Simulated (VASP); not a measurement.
# BaBr2 (I4/mmm) in VASP: single point with HSE06

Aim: the single point of BaBr2 with HSE06.

All numbers are computed with VASP 6.6.1; they aren't measurements. Logs are shortened: lines on timing, memory, paths and dates and some standing lists are left out, and cuts for length are marked.

**1. The cell of the first run**

It takes space group I4/mmm (No. 139, tetragonal). The conventional cell has a = 5.205 Å, b = 5.205 Å, c = 8.004 Å, α = 90.00°, β = 90.00°, γ = 90.00°. Ba (site symmetry 4/mmm) has 8 Br at 3.28 Å within 4.3 Å. Br (site symmetry -4m2) has 4 Ba at 3.28 Å and 6 Br at 3.68 to 4.00 Å within 4.3 Å.

**2. Single point, HSE06 (epitaxial xy strain -4.7%)**

Contents of POSCAR:

```
BaBr2
1.0
    0.0000000000      3.6802004927      4.0021391558
    3.6802004927      0.0000000000      4.0021391558
    3.6802004927      3.6802004927      0.0000000000
Ba Br
1 2
Direct
    0.0000000000      0.0000000000      0.0000000000
    0.2500000000      0.2500000000      0.2500000000
    0.7500000000      0.7500000000      0.7500000000
```

Contents of INCAR.step1:

```
ALGO = Normal
EDIFF = 1E-5
ENCUT = 520
GGA = PE
ISIF = 2
ISMEAR = 0
LASPH = T
LCHARG = F
LREAL = F
LUSENCCL = F
LWAVE = T
NBANDS = 19
NELM = 100
PREC = Accurate
SIGMA = 0.01
```

Contents of INCAR.step2:

```
ALGO = Normal
EDIFF = 1E-7
ENCUT = 520
GGA = PE
HFSCREEN = 0.2079
ISIF = 2
ISMEAR = 0
ISTART = 1
LASPH = T
LCHARG = F
LHFCALC = T
LREAL = F
LUSENCCL = F
LWAVE = F
NBANDS = 19
NELM = 100
PREC = Accurate
PRECFOCK = Normal
SIGMA = 0.01
```

Contents of KPOINTS:

```
k-points
0
Gamma
  4 4 4
```

Potentials or basis: VASP PAW PBE potentials, release 64 (Ba_sv, Br).

Command:

```bash
$ cat potpaw_PBE.64/Ba_sv/POTCAR potpaw_PBE.64/Br/POTCAR > POTCAR
$ cp INCAR.step1 INCAR
$ mpirun -np 1 vasp_std > vasp.out
$ cp INCAR.step2 INCAR
$ mpirun -np 1 vasp_std > vasp.out
```

OUTCAR:

```text
EDIFF = 1E-7
   ENCUT = 520
   GGA = PE
   HFSCREEN = 0.2079
   ISIF = 2
   ISMEAR = 0
   ISTART = 1
   LASPH = T
   LHFCALC = T
   LREAL = F
   NELM = 100
   PREC = Accurate
   PRECFOCK = Normal

 ion  position               nearest neighbor table
   1  0.000  0.000  0.000-   3 3.28   3 3.28   3 3.28   2 3.28   3 3.28   2 3.28   2 3.28   2 3.28

   2  0.250  0.250  0.250-   1 3.28   1 3.28   1 3.28   1 3.28
   3  0.750  0.750  0.750-   1 3.28   1 3.28   1 3.28   1 3.28

  LATTYP: Found a body centered tetragonal cell.
 ALAT       =     5.2045894490
 C/A-ratio  =     1.5379269374

  Lattice vectors:

 A1 = (  -3.6802004927,   0.0000000000,   4.0021391558)
 A2 = (   3.6802004927,   0.0000000000,   4.0021391558)
 A3 = (   0.0000000000,   3.6802004927,  -4.0021391558)

Analysis of symmetry for initial positions (statically):
=====================================================================
 Subroutine PRICEL returns:
 Original cell was already a primitive cell.

 Routine SETGRP: Setting up the symmetry group for a
 body centered tetragonal supercell.

 Subroutine GETGRP returns: Found 16 space group operations
 (whereof 16 operations were pure point group operations)
 out of a pool of 16 trial point group operations.

The static configuration has the point symmetry D_4h.

Analysis of symmetry for dynamics (positions and initial velocities):
=====================================================================
 Subroutine PRICEL returns:
 Original cell was already a primitive cell.

 Routine SETGRP: Setting up the symmetry group for a
 body centered tetragonal supercell.

 Subroutine GETGRP returns: Found 16 space group operations
 (whereof 16 operations were pure point group operations)
 out of a pool of 16 trial point group operations.

The dynamic configuration has the point symmetry D_4h.

 Subroutine INISYM returns: Found 16 space group operations
 (whereof 16 operations are pure point group operations),
 and found     1 'primitive' translations

----------------------------------------------------------------------------------------

                                     Primitive cell

  volume of cell :     108.4090

  direct lattice vectors                    reciprocal lattice vectors
     0.000000000  3.680200493  4.002139156    -0.135862163  0.135862163  0.124933187
     3.680200493  0.000000000  4.002139156     0.135862163 -0.135862163  0.124933187
     3.680200493  3.680200493  0.000000000     0.135862163  0.135862163 -0.124933187

  length of vectors
     5.437002252  5.437002252  5.204589449     0.229184109  0.229184109  0.229184109

  position of ions in fractional coordinates (direct lattice)
     0.000000000  0.000000000  0.000000000
     0.250000000  0.250000000  0.250000000
     0.750000000  0.750000000  0.750000000

  ion indices of the primitive-cell ions
   primitive index   ion index
                 1           1
                 2           2
                 3           3

----------------------------------------------------------------------------------------

 KPOINTS: k-points

Automatic generation of k-mesh.
 Grid dimensions read from file:
 generate k-points for:    4    4    4

 Generating k-lattice:

  Cartesian coordinates                     Fractional coordinates (reciprocal lattice)
    -0.033965541  0.033965541  0.031233297     0.250000000  0.000000000  0.000000000
     0.033965541 -0.033965541  0.031233297     0.000000000  0.250000000  0.000000000
     0.033965541  0.033965541 -0.031233297     0.000000000  0.000000000  0.250000000

  Length of vectors
     0.057296027  0.057296027  0.057296027

  Shift w.r.t. Gamma in fractional coordinates (k-lattice)
     0.000000000  0.000000000  0.000000000

 Subroutine IBZKPT returns following result:
 ===========================================

 Found     13 irreducible k-points:

 Following reciprocal coordinates:
            Coordinates               Weight
  0.000000  0.000000  0.000000      1.000000
  0.250000  0.000000  0.000000      8.000000
  0.500000  0.000000  0.000000      4.000000
  0.250000  0.250000  0.000000      2.000000
  0.500000  0.250000  0.000000      8.000000
 -0.250000  0.250000  0.000000      4.000000
  0.500000  0.500000  0.000000      1.000000
  0.250000  0.000000  0.250000      4.000000
  0.500000  0.000000  0.250000     16.000000
 -0.250000  0.000000  0.250000      8.000000
 -0.250000  0.500000  0.250000      4.000000
  0.500000  0.000000  0.500000      2.000000
 -0.250000  0.250000  0.500000      2.000000
   k-points           NKPTS =     13   k-points in BZ     NKDIM =     64   number of bands    NBANDS=     19
   number of dos      NEDOS =    301   number of ions     NIONS =      3
   total plane-waves  NPLWV =  64000
   dimension x,y,z NGX =    40 NGY =   40 NGZ =   40
   dimension x,y,z NGXF=    80 NGYF=   80 NGZF=   80
   ions per type =               1   2
   NGX,Y,Z   is equivalent  to a cutoff of  12.23, 12.23, 12.78 a.u.
   NGXF,Y,Z  is equivalent  to a cutoff of  24.46, 24.46, 25.55 a.u.
 SYSTEM =  unknown system
   PREC   = accura    normal or accurate (medium, high low for compatibility)
   ISTART =      1    job   : 0-new  1-cont  2-samecut
   ICHARG =      0    charge: 1-file 2-atom 10-const
   ISPIN  =      1    spin polarized calculation?
   LNONCOLLINEAR =      F non collinear calculations
   LSORBIT =      F    spin-orbit coupling
   LASPH  =      T    aspherical Exc in radial PAW
   ENCUT  =  520.0 eV  38.22 Ry    6.18 a.u.  10.11 10.11  9.68*2*pi/ulx,y,z
   NELM   =    100;   NELMIN=  2; NELMDL=  0     # of ELM steps
   EDIFF  = 0.1E-06   stopping-criterion for ELM
   LREAL  =      F    real-space projection
   EDIFFG = 0.1E-05   stopping-criterion for IOM
   NSW    =      0    number of steps for IOM
   IBRION =     -1    ionic relax: 0-MD 1-quasi-New 2-CG
   NFREE  =      0    steps in history (QN), initial steepest desc. (CG)
   ISIF   =      2    stress and relaxation
   ISYM   =      3    0-nonsym 1-usesym 2-fastsym
   POTIM  = 0.5000    time-step for ionic-motion
   TEBEG  =    0.0;   TEEND  =   0.0 temperature during run
   PSTRESS=    0.0 pullay stress
   NELECT =      24.0000    total number of electrons
   NUPDOWN=      -1.0000    fix difference up-down
   EMIN   =  10.00;   EMAX   =-10.00  energy-range for DOS
   EFERMI =   0.00;   METHOD = LEGACY
   ISMEAR =     0;   SIGMA  =   0.01  broadening in eV -4-tet -1-fermi 0-gaus
   EFERMI_NEDOS =   21; number of points for ismear=-14 and -15
   IALGO  =     38    algorithm
   IMIX   =      1    mixing-type and parameters
     AMIX     =   0.40;   BMIX     =  1.00
     AMIX_MAG =   1.60;   BMIX_MAG =  1.00
  volume/ion in A,a.u.               =      36.14       243.86
  Fermi-wavevector in a.u.,A,eV,Ry     =   0.990353  1.871497 13.344592  0.980800
  Thomas-Fermi vector in A             =   2.122018
   LORBIT       =      0    0 simple, 1 ext, 2 COOP (PROOUT), +10 PAW based schemes
   GGA     = PE    functional components
   LHFCALC =     T    Hartree Fock is set to
   PRECFOCK=normal    Normal, Fast or Accurate (Low or Medium for compatibility)
   ENCUT4O =  -1.0   cutoff for four orbital integrals eV
   NKREDX  =     1    reduce k-point grid by
   NKREDY  =     1    reduce k-point grid by
   NKREDZ  =     1    reduce k-point grid by
   AEXX    =    0.2500 exact exchange contribution
   HFSCREEN=    0.2079 screening length (either q_TF or 0.3 A-1)
   HFSCREENC=   0.2079 screening length for correlation (either q_TF or 0.3 A-1)
   ENCUTFOCK=  -1.0 apply spherical cutoff to Coloumb kernel
   IVDW    =     0    specifies the selected vdW correction
   LEPSILON=     F    determine dielectric tensor
   LRPA    =     F    only Hartree local field effects (RPA)
 non-spin polarized calculation
 Gauss-broadening in eV      SIGMA  =   0.01
  energy-cutoff  :      520.00
  volume of cell :      108.41
 maximum number of plane-waves:      2954
  NGX = 32; NGY = 32; NGZ = 30

 number of electron      24.0000000 magnetization

 Free energy of the ion-electron system (eV)
  ---------------------------------------------------
  ext. energy  EPLUGINS =         0.00000000
  ---------------------------------------------------
  free energy    TOTEN  =       -13.58785564 eV

  energy without entropy =      -13.58785564  energy(sigma->0) =      -13.58785564

 E-fermi :  -0.5829     XC(G=0):  -6.7019

 val. band max:       -0.6547700616   @ k =   0.5000   0.0000   0.5000
 cond. band min:       4.6637043765   @ k =   0.0000   0.0000   0.0000
 fundamental gap:      5.3184744381
 Fermi energy:        -0.5828655638

 k-point     1 :       0.0000    0.0000    0.0000
  band No.  band energies     occupation
      1     -28.2617      2.00000
      2     -15.1638      2.00000
      3     -14.4882      2.00000
      4     -12.4165      2.00000
      5     -12.4165      2.00000
      6     -12.4156      2.00000
[... 11 lines left out ...]
     18       8.8401      0.00000
     19       8.8835      0.00000

 k-point     2 :       0.2500    0.0000    0.0000
  band No.  band energies     occupation
      1     -28.2566      2.00000
      2     -15.2018      2.00000
      3     -14.6300      2.00000
      4     -12.4394      2.00000
      5     -12.4315      2.00000
      6     -12.2292      2.00000
[... 11 lines left out ...]
     18       8.0793      0.00000
     19       9.0519      0.00000

 k-point     3 :       0.5000    0.0000    0.0000
  band No.  band energies     occupation
      1     -28.2515      2.00000
      2     -15.1571      2.00000
      3     -14.8628      2.00000
      4     -12.4624      2.00000
      5     -12.4462      2.00000
      6     -12.0154      2.00000
[... 11 lines left out ...]
     18       8.1306      0.00000
     19       8.8266      0.00000

 k-point     4 :       0.2500    0.2500    0.0000
  band No.  band energies     occupation
      1     -28.2556      2.00000
      2     -15.3045      2.00000
      3     -14.5738      2.00000
      4     -12.4547      2.00000
      5     -12.4547      2.00000
      6     -12.1155      2.00000
[... 165 lines left out ...]
     18       9.4858      0.00000
     19       9.7404      0.00000

 k-point    12 :       0.5000    0.0000    0.5000
  band No.  band energies     occupation
      1     -28.2473      2.00000
      2     -15.2609      2.00000
      3     -14.8000      2.00000
      4     -12.5290      2.00000
      5     -12.4905      2.00000
      6     -11.9030      2.00000
[... 11 lines left out ...]
     18       8.0792      0.00000
     19       9.2727      0.00000

 k-point    13 :      -0.2500    0.2500    0.5000
  band No.  band energies     occupation
      1     -28.2473      2.00000
      2     -15.0554      2.00000
      3     -15.0554      2.00000
      4     -12.4912      2.00000
      5     -12.1906      2.00000
      6     -12.1906      2.00000
[... 11 lines left out ...]
     18       9.2331      0.00000
     19      10.0835      0.00000

------------------------ aborting loop because EDIFF is reached ----------------------------------------

  FORCE on cell =-STRESS in cart. coord.  units (eV):
  Direction    XX          YY          ZZ          XY          YZ          ZX
  --------------------------------------------------------------------------------------
  -------------------------------------------------------------------------------------
  Total        2.1451997      2.1451997      0.2921209      0.0000000      0.0000000     -0.0000000
  in kB       31.7039345     31.7039345      4.3172588      0.0000000      0.0000000     -0.0000000
  external PRESSURE =      22.5750426 kB  Pullay stress =       0.0000000 kB

 VOLUME and BASIS-vectors are now :
 -----------------------------------------------------------------------------
  energy-cutoff  :      520.00
  volume of cell :      108.41
      direct lattice vectors                 reciprocal lattice vectors
     0.000000000  3.680200493  4.002139156    -0.135862163  0.135862163  0.124933187
     3.680200493  0.000000000  4.002139156     0.135862163 -0.135862163  0.124933187
     3.680200493  3.680200493  0.000000000     0.135862163  0.135862163 -0.124933187

 POSITION                                       TOTAL-FORCE (eV/Angst)
 -----------------------------------------------------------------------------------
      0.00000      0.00000      0.00000         0.000000      0.000000     -0.000000
      1.84010      1.84010      2.00107         0.000000      0.000000      0.000000
      5.52030      5.52030      6.00321        -0.000000     -0.000000     -0.000000
 -----------------------------------------------------------------------------------
    total drift:                               -0.000001      0.000000      0.000000

  FREE ENERGIE OF THE ION-ELECTRON SYSTEM (eV)
  ---------------------------------------------------
  free  energy   TOTEN  =       -13.5878556362 eV

  energy  without entropy=      -13.5878556362  energy(sigma->0) =      -13.58785564
```

It took 17 min on 1 × NVIDIA H100 80GB with 1 thread of AMD EPYC 7R13 (Zen 3), shared host; peak memory 1.3 GiB.

Results:

| Item | Value |
| --- | --- |
| Free energy | -13.5879 eV |
| Pressure | 2.3 GPa |
| Band gap on the k mesh | 5.32 eV, indirect (least direct gap 5.57 eV) |

Stress tensor (GPa, compression positive):
```
3.17 0.00 0.00
0.00 3.17 0.00
0.00 0.00 0.43
```

Levels at points of the mesh, in eV from the valence-band top:
```csv
k point,band 9,band 10,band 11,band 12,band 13,band 14,band 15,band 16
"(0.00, 0.00, 0.00)",-2.28,-0.83,-0.25,-0.25,5.32,6.01,6.22,9.07
"(0.50, 0.00, 0.00)",-1.60,-1.40,-1.11,-1.10,6.47,6.60,7.23,7.83
"(0.50, 0.50, 0.00)",-1.92,-0.50,-0.49,-0.49,5.56,6.39,7.43,7.63
"(0.50, 0.00, 0.50)",-1.68,-1.06,-0.33,0.00,5.59,6.99,7.47,8.03
```

Caveat: the cell differs from its parent crystal (epitaxial xy strain -4.7%); the PAW data sets were made with another functional, which shifts forces and pressure a little; spin-orbit coupling is left out, which moves the levels of the heavy elements.
